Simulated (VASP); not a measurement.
Method: r2SCAN meta-GGA, VASP's PBE PAW potentials (set 64) (plane waves; VASP 6.6.1).

The input files of a VASP run:

INCAR:
```
# general
SYSTEM   =  BaGaSiH
PREC     =  Accurate
ENCUT    =  400
LREAL    =  .FALSE.
LASPH    =  .TRUE.

# electronic loop
EDIFF    =  1E-6
NELM     =  100
ALGO     =  Normal
LMAXMIX  =  4
LMIXTAU  =  .TRUE.

# smearing
ISMEAR   =  0
SIGMA    =  0.05

# functional
METAGGA  =  R2SCAN

# ions
IBRION   =  2
NSW      =  60
ISIF     =  3
EDIFFG   =  -0.02

# output
LWAVE    =  .FALSE.
LCHARG   =  .FALSE.
```

### POSCAR
```
BaGaSiH
1
    4.2944691799     0.0000000000    -0.0000000000
   -2.1472345900     3.7191198547    -0.0000000000
    0.0000000000     0.0000000000     4.9873693116
Ba Ga Si H
1 1 1 1
Direct
  0.0000000000   1.0000000000   0.0019198638
  0.6666670000   0.3333330000   0.5342751962
  0.3333330000   0.6666670000   0.4586887761
  0.6666670000   0.3333330000   0.8788161638
```

**KPOINTS**
```
kpoints
0
gamma
6 6 4
0 0 0
```

POTCAR, in this order: Ba_sv Ga_d Si H (PBE.64 set). Program: vasp_std.

Energy and stress use the plane-wave basis of the starting cell. Unless said otherwise, spin-orbit coupling is left out, though it shifts the bands of the heavy elements here.

Predict the energy per atom (σ→0), volume per atom, band gap (on the k-mesh).

The energy per atom (σ→0) is -13.025 eV/atom, the band gap (on the k-mesh) is 0.75 eV and the volume per atom comes out as 20.83 Å³/atom.

**OSZICAR**
```
...
DAV:   2    -0.520997353586E+02   -0.11918E-03   -0.12671E-03  1106   0.356E-01    0.439E-02
DAV:   3    -0.520997104837E+02    0.24875E-04   -0.17109E-04  1092   0.128E-01    0.154E-02
DAV:   4    -0.520997304081E+02   -0.19924E-04   -0.55384E-05   988   0.623E-02    0.432E-03
DAV:   5    -0.520997292836E+02    0.11245E-05   -0.98324E-06   942   0.267E-02    0.259E-03
DAV:   6    -0.520997323798E+02   -0.30962E-05   -0.30416E-06   936   0.137E-02    0.123E-03
DAV:   7    -0.520997305099E+02    0.18699E-05   -0.10187E-06   682   0.863E-03    0.419E-04
DAV:   8    -0.520997314839E+02   -0.97398E-06   -0.20323E-07   472   0.405E-03
  11 F= -.52099731E+02 E0= -.52099731E+02  d E =-.150744E-03
```

The structure comes from a computed database's BaGaSiH entry (P3m1); how it stands against other phases isn't given here. This run relaxes it. Symmetry was kept, so distortions that lower it aren't found. The start is the result of an earlier pass.
